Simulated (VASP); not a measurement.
OSZICAR of a VASP run on NaSi64:

OSZICAR:
```
       N       E                     dE             d eps       ncg     rms          rms(c)
DAV:   1     0.124734044250E+04    0.12473E+04   -0.99347E+04   336   0.115E+03
DAV:   2    -0.198394991326E+03   -0.14457E+04   -0.13669E+04   444   0.214E+02
DAV:   3    -0.346830203808E+03   -0.14844E+03   -0.14400E+03   408   0.665E+01
DAV:   4    -0.351607697712E+03   -0.47775E+01   -0.47518E+01   392   0.155E+01
DAV:   5    -0.351766539165E+03   -0.15884E+00   -0.15840E+00   432   0.279E+00    0.276E+01
RMM:   6    -0.347446915056E+03    0.43196E+01   -0.24920E+00   328   0.247E+00    0.168E+01
RMM:   7    -0.345416807110E+03    0.20301E+01   -0.67106E+00   328   0.423E+00    0.107E+00
RMM:   8    -0.345475462241E+03   -0.58655E-01   -0.66762E-01   328   0.171E+00    0.519E-01
RMM:   9    -0.345496707377E+03   -0.21245E-01   -0.18441E-01   401   0.800E-01    0.539E-01
RMM:  10    -0.345499038845E+03   -0.23315E-02   -0.26698E-02   470   0.341E-01    0.722E-01
RMM:  11    -0.345502286812E+03   -0.32480E-02   -0.87031E-03   348   0.189E-01    0.555E-01
RMM:  12    -0.345502239822E+03    0.46990E-04   -0.26620E-03   345   0.101E-01    0.439E-01
RMM:  13    -0.345502327951E+03   -0.88129E-04   -0.52956E-04   444   0.504E-02    0.429E-01
RMM:  14    -0.345502362830E+03   -0.34879E-04   -0.13171E-04   334   0.220E-02    0.458E-01
RMM:  15    -0.345502372795E+03   -0.99649E-05   -0.78762E-05   312   0.167E-02
   1 F= -.34550237E+03 E0= -.34550237E+03  d E =-.345502E+03
       N       E                     dE             d eps       ncg     rms          rms(c)
DAV:   1    -0.345990849198E+03   -0.48849E+00   -0.15882E+01   360   0.711E+00    0.203E+00
RMM:   2    -0.346058013604E+03   -0.67164E-01   -0.89283E-01   361   0.228E+00    0.820E-01
RMM:   3    -0.346064414870E+03   -0.64013E-02   -0.19305E-01   403   0.114E+00    0.367E-01
RMM:   4    -0.346068956821E+03   -0.45420E-02   -0.57016E-02   521   0.594E-01    0.360E-01
RMM:   5    -0.346069219494E+03   -0.26267E-03   -0.53561E-03   371   0.151E-01    0.109E-01
RMM:   6    -0.346068890287E+03    0.32921E-03   -0.22373E-03   350   0.907E-02    0.312E-02
RMM:   7    -0.346068950012E+03   -0.59725E-04   -0.76680E-04   459   0.511E-02    0.485E-02
RMM:   8    -0.346068921739E+03    0.28272E-04   -0.10253E-04   329   0.219E-02    0.169E-02
RMM:   9    -0.346068919963E+03    0.17763E-05   -0.99236E-05   300   0.145E-02
   2 F= -.34606892E+03 E0= -.34606892E+03  d E =-.566547E+00
       N       E                     dE             d eps       ncg     rms          rms(c)
DAV:   1    -0.346068933572E+03   -0.11833E-04   -0.73075E-04   352   0.503E-02    0.154E-02
RMM:   2    -0.346068937932E+03   -0.43597E-05   -0.49152E-05   271   0.156E-02    0.601E-03
RMM:   3    -0.346068938571E+03   -0.63868E-06   -0.10075E-05   194   0.840E-03    0.217E-03
RMM:   4    -0.346068938662E+03   -0.90866E-07   -0.33242E-06   186   0.571E-03
   3 F= -.34606894E+03 E0= -.34606894E+03  d E =-.566566E+00
       N       E                     dE             d eps       ncg     rms          rms(c)
DAV:   1    -0.346200510848E+03   -0.13157E+00   -0.26994E+00   336   0.305E+00    0.845E-01
RMM:   2    -0.346212459102E+03   -0.11948E-01   -0.13947E-01   340   0.848E-01    0.339E-01
RMM:   3    -0.346214198272E+03   -0.17392E-02   -0.28279E-02   400   0.413E-01    0.163E-01
RMM:   4    -0.346214416268E+03   -0.21800E-03   -0.48218E-03   465   0.174E-01    0.917E-02
RMM:   5    -0.346214438371E+03   -0.22103E-04   -0.67924E-04   423   0.599E-02    0.243E-02
RMM:   6    -0.346214442537E+03   -0.41660E-05   -0.12970E-04   387   0.253E-02    0.140E-02
RMM:   7    -0.346214443960E+03   -0.14233E-05   -0.34805E-05   239   0.111E-02
   4 F= -.34621444E+03 E0= -.34621444E+03  d E =-.145505E+00
       N       E                     dE             d eps       ncg     rms          rms(c)
DAV:   1    -0.346235365429E+03   -0.20923E-01   -0.14028E+00   352   0.220E+00    0.596E-01
RMM:   2    -0.346241685765E+03   -0.63203E-02   -0.72409E-02   342   0.614E-01    0.238E-01
RMM:   3    -0.346242714619E+03   -0.10289E-02   -0.15174E-02   416   0.301E-01    0.119E-01
RMM:   4    -0.346242801565E+03   -0.86947E-04   -0.23166E-03   450   0.121E-01    0.641E-02
RMM:   5    -0.346242813415E+03   -0.11849E-04   -0.40440E-04   415   0.445E-02    0.171E-02
RMM:   6    -0.346242813223E+03    0.19214E-06   -0.79967E-05   335   0.201E-02
   5 F= -.34624281E+03 E0= -.34624281E+03  d E =-.173875E+00
       N       E                     dE             d eps       ncg     rms          rms(c)
DAV:   1    -0.346269146054E+03   -0.26333E-01   -0.12450E+00   352   0.208E+00    0.509E-01
RMM:   2    -0.346274086932E+03   -0.49409E-02   -0.58020E-02   342   0.579E-01    0.201E-01
RMM:   3    -0.346274890676E+03   -0.80374E-03   -0.12343E-02   397   0.287E-01    0.958E-02
RMM:   4    -0.346275035855E+03   -0.14518E-03   -0.24146E-03   483   0.124E-01    0.612E-02
RMM:   5    -0.346275036162E+03   -0.30740E-06   -0.27001E-04   389   0.368E-02    0.132E-02
RMM:   6    -0.346275038726E+03   -0.25639E-05   -0.59972E-05   301   0.174E-02
   6 F= -.34627504E+03 E0= -.34627504E+03  d E =-.322255E-01
       N       E                     dE             d eps       ncg     rms          rms(c)
DAV:   1    -0.346275413719E+03   -0.37756E-03   -0.23082E-02   384   0.284E-01    0.693E-02
RMM:   2    -0.346275513082E+03   -0.99363E-04   -0.11119E-03   341   0.804E-02    0.273E-02
RMM:   3    -0.346275529728E+03   -0.16646E-04   -0.23604E-04   419   0.403E-02    0.147E-02
RMM:   4    -0.346275532072E+03   -0.23441E-05   -0.43691E-05   277   0.170E-02
   7 F= -.34627553E+03 E0= -.34627553E+03  d E =-.327188E-01
       N       E                     dE             d eps       ncg     rms          rms(c)
DAV:   1    -0.346278318809E+03   -0.27891E-02   -0.93758E-02   352   0.585E-01    0.152E-01
RMM:   2    -0.346278725453E+03   -0.40664E-03   -0.48255E-03   342   0.162E-01    0.577E-02
RMM:   3    -0.346278793549E+03   -0.68096E-04   -0.10280E-03   400   0.814E-02    0.269E-02
RMM:   4    -0.346278805345E+03   -0.11795E-04   -0.18300E-04   437   0.341E-02    0.156E-02
RMM:   5    -0.346278805147E+03    0.19746E-06   -0.22991E-05   220   0.117E-02
   8 F= -.34627881E+03 E0= -.34627881E+03  d E =-.327308E-02
       N       E                     dE             d eps       ncg     rms          rms(c)
DAV:   1    -0.346278860306E+03   -0.54961E-04   -0.26074E-03   392   0.981E-02    0.255E-02
RMM:   2    -0.346278872959E+03   -0.12653E-04   -0.14370E-04   335   0.282E-02    0.976E-03
RMM:   3    -0.346278875398E+03   -0.24395E-05   -0.31844E-05   229   0.143E-02    0.480E-03
RMM:   4    -0.346278875721E+03   -0.32290E-06   -0.59389E-06   186   0.760E-03
   9 F= -.34627888E+03 E0= -.34627888E+03  d E =-.334365E-02
       N       E                     dE             d eps       ncg     rms          rms(c)
DAV:   1    -0.346279697499E+03   -0.82210E-03   -0.29694E-02   352   0.315E-01    0.747E-02
RMM:   2    -0.346279793355E+03   -0.95856E-04   -0.11507E-03   344   0.826E-02    0.299E-02
RMM:   3    -0.346279809761E+03   -0.16407E-04   -0.25505E-04   407   0.417E-02    0.139E-02
RMM:   4    -0.346279812860E+03   -0.30982E-05   -0.43165E-05   268   0.166E-02
  10 F= -.34627981E+03 E0= -.34627981E+03  d E =-.937138E-03
```

### Question
Which electronic solver shows in the log?

### Answer
It is blocked Davidson (ALGO = Normal, or the opening steps of other solvers) and then RMM-DIIS (ALGO = Fast or VeryFast). The INCAR had ALGO = Fast.

### Question
Can the final energy be trusted as converged?

### Answer
The run converged. It stopped with EDIFF = 1E-5, NELM = 100, NSW = 60 and EDIFFG = -0.03 after 10 ionic steps (PBE GGA, plane waves, VASP's PBE PAW potentials (set 64)). The cell is charged, with a uniform compensating background. The supercell is sampled at Γ alone, which is coarse: total energies, pressure and levels can be off, energies of defects by several tenths of an eV.

The cell is a supercell with a defect, built from Si (diamond): Na_i, charge +1. The run is not spin-polarised, so no state with unpaired spins was tried.
